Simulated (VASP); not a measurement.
Method: PBE GGA, VASP's PBE PAW potentials (set 64) (plane waves; VASP).

VASP input:

**INCAR**
```
SYSTEM = TlBr
PREC = Accurate
ENCUT = 480
EDIFF = 1E-6
NELM = 100
ALGO = Normal
LREAL = .FALSE.
LASPH = .TRUE.
ISMEAR = 0
SIGMA = 0.05
GGA = PE
LMAXMIX = 4
LWAVE = .FALSE.
LCHARG = .FALSE.
IBRION = 2
ISIF = 3
NSW = 60
EDIFFG = -0.01
```

File POSCAR:
```
TlBr
1.0
  4.0480223438   0.0000000000   0.0000000000
  0.0000000000   4.0480223438   0.0000000000
  0.0000000000   0.0000000000   4.0480223438
Tl Br
1 1
direct
  0.0000000000   0.0000000000   0.0000000000
  0.5000000000   0.5000000000   0.5000000000
```

### KPOINTS
```
Automatic
0
gamma
  6 6 6
0 0 0
```

POTCAR, in this order: Tl_d Br (PBE.64 set). Program: vasp_std.

The resulting files:

OSZICAR:
```
       N       E                     dE             d eps       ncg     rms          rms(c)
DAV:   1     0.946271430538E+02    0.94627E+02   -0.95511E+03   592   0.116E+03
DAV:   2    -0.177314432875E+01   -0.96400E+02   -0.93583E+02   692   0.237E+02
DAV:   3    -0.582585590430E+01   -0.40527E+01   -0.40459E+01   650   0.429E+01
DAV:   4    -0.584701962301E+01   -0.21164E-01   -0.21162E-01   644   0.382E+00
DAV:   5    -0.584722471945E+01   -0.20510E-03   -0.20510E-03   662   0.378E-01    0.257E+00
DAV:   6    -0.557411276906E+01    0.27311E+00   -0.47418E-01   640   0.372E+00    0.150E+00
DAV:   7    -0.554456807799E+01    0.29545E-01   -0.15227E-01   572   0.187E+00    0.831E-01
DAV:   8    -0.554529106524E+01   -0.72299E-03   -0.18742E-02   614   0.990E-01    0.133E-01
DAV:   9    -0.554511893142E+01    0.17213E-03   -0.15453E-03   664   0.222E-01    0.806E-02
DAV:  10    -0.554527864722E+01   -0.15972E-03   -0.35959E-04   572   0.109E-01    0.217E-02
DAV:  11    -0.554527498677E+01    0.36605E-05   -0.40303E-05   638   0.457E-02    0.538E-03
DAV:  12    -0.554527580676E+01   -0.82000E-06   -0.33452E-06   578   0.117E-02
   1 F= -.55452758E+01 E0= -.55452758E+01  d E =-.554528E+01
       N       E                     dE             d eps       ncg     rms          rms(c)
DAV:   1    -0.554569550196E+01   -0.42052E-03   -0.76818E-03   560   0.731E-01    0.114E-01
DAV:   2    -0.554535347021E+01    0.34203E-03   -0.68737E-04   560   0.203E-01    0.366E-02
DAV:   3    -0.554530160173E+01    0.51868E-04   -0.19037E-04   572   0.109E-01    0.266E-02
DAV:   4    -0.554529825920E+01    0.33425E-05   -0.45168E-06   572   0.156E-02    0.244E-03
DAV:   5    -0.554529812238E+01    0.13682E-06   -0.10903E-06   298   0.807E-03
   2 F= -.55452981E+01 E0= -.55452981E+01  d E =-.223156E-04
```

**OUTCAR**
```
------------------------ aborting loop because EDIFF is reached ----------------------------------------
  FORCE on cell =-STRESS in cart. coord.  units (eV):
  Direction    XX          YY          ZZ          XY          YZ          ZX
  --------------------------------------------------------------------------------------
  Total        0.0072180      0.0072180      0.0072180     -0.0000000      0.0000000     -0.0000000
  in kB        0.1740868      0.1740868      0.1740868     -0.0000000      0.0000000     -0.0000000
  external PRESSURE =       0.1740868 kB  Pullay stress =       0.0000000 kB
  volume of cell :       66.43
      direct lattice vectors                 reciprocal lattice vectors
     4.049994650 -0.000000000 -0.000000000     0.246913906 -0.000000000 -0.000000000
     0.000000000  4.049994650  0.000000000     0.000000000  0.246913906 -0.000000000
     0.000000000  0.000000000  4.049994650     0.000000000 -0.000000000  0.246913906
  FREE ENERGIE OF THE ION-ELECTRON SYSTEM (eV)
  ---------------------------------------------------
  free  energy   TOTEN  =        -5.5452981224 eV

  energy  without entropy=       -5.5452981224  energy(sigma->0) =       -5.54529812

 reached required accuracy - stopping structural energy minimisation
```
(Selected blocks of OUTCAR.)

### CONTCAR
```
TlBr
   1.00000000000000
     4.0499946502914330   -0.0000000000000000   -0.0000000000000000
     0.0000000000000000    4.0499946502914330    0.0000000000000000
     0.0000000000000000    0.0000000000000000    4.0499946502914330
  Tl              Br
     1     1
Direct
     0.0000000000000000    0.0000000000000000    0.0000000000000000
     0.5000000000000000    0.5000000000000000    0.5000000000000000
```

OUTCAR:
```
 val. band max:        1.8350392743   @ k =   0.5000   0.0000   0.0000

 cond. band min:       3.8292742810   @ k =   0.5000   0.0000   0.0000


 Fermi energy:         2.0539834816

 k-point     1 :       0.0000    0.0000    0.0000
  band No.  band energies     occupation
      1     -11.5984      2.00000
      2      -8.1724      2.00000
      3      -8.1724      2.00000
      4      -8.0210      2.00000
      5      -8.0210      2.00000
      6      -8.0210      2.00000
      7      -2.6904      2.00000
      8       0.7565      2.00000
      9       0.7565      2.00000
     10       0.7565      2.00000
     11       8.8886      0.00000
     12       8.8886      0.00000
     13       8.8886      0.00000
     14       8.9914      0.00000

 k-point     2 :       0.1667    0.0000    0.0000
  band No.  band energies     occupation
      1     -11.5508      2.00000
      2      -8.1704      2.00000
      3      -8.1441      2.00000
      4      -8.0335      2.00000
      5      -8.0335      2.00000
      6      -8.0199      2.00000
      7      -2.8667      2.00000
      8       0.8594      2.00000
      9       0.8594      2.00000
     10       0.8750      2.00000
     11       6.9881      0.00000
     12       8.5679      0.00000
     13       8.5679      0.00000
     14       9.1658      0.00000

 k-point     3 :       0.3333    0.0000    0.0000
  band No.  band energies     occupation
      1     -11.4518      2.00000
      2      -8.1663      2.00000
      3      -8.0888      2.00000
      4      -8.0581      2.00000
      5      -8.0581      2.00000
      6      -8.0177      2.00000
      7      -3.2209      2.00000
      8       1.0815      2.00000
      9       1.0815      2.00000
     10       1.3379      2.00000
     11       4.9161      0.00000
     12       7.9296      0.00000
     13       7.9296      0.00000
     14       9.6404      0.00000

 k-point     4 :       0.5000    0.0000    0.0000
  band No.  band energies     occupation
...
```

Unless said otherwise, spin-orbit coupling is left out, though it shifts the bands of the heavy elements here.

The structure comes from a computed database's TlBr entry (Pm-3m); how it stands against other phases isn't given here. This run relaxes it. Symmetry was kept, so distortions that lower it aren't found. The start is the result of an earlier pass.
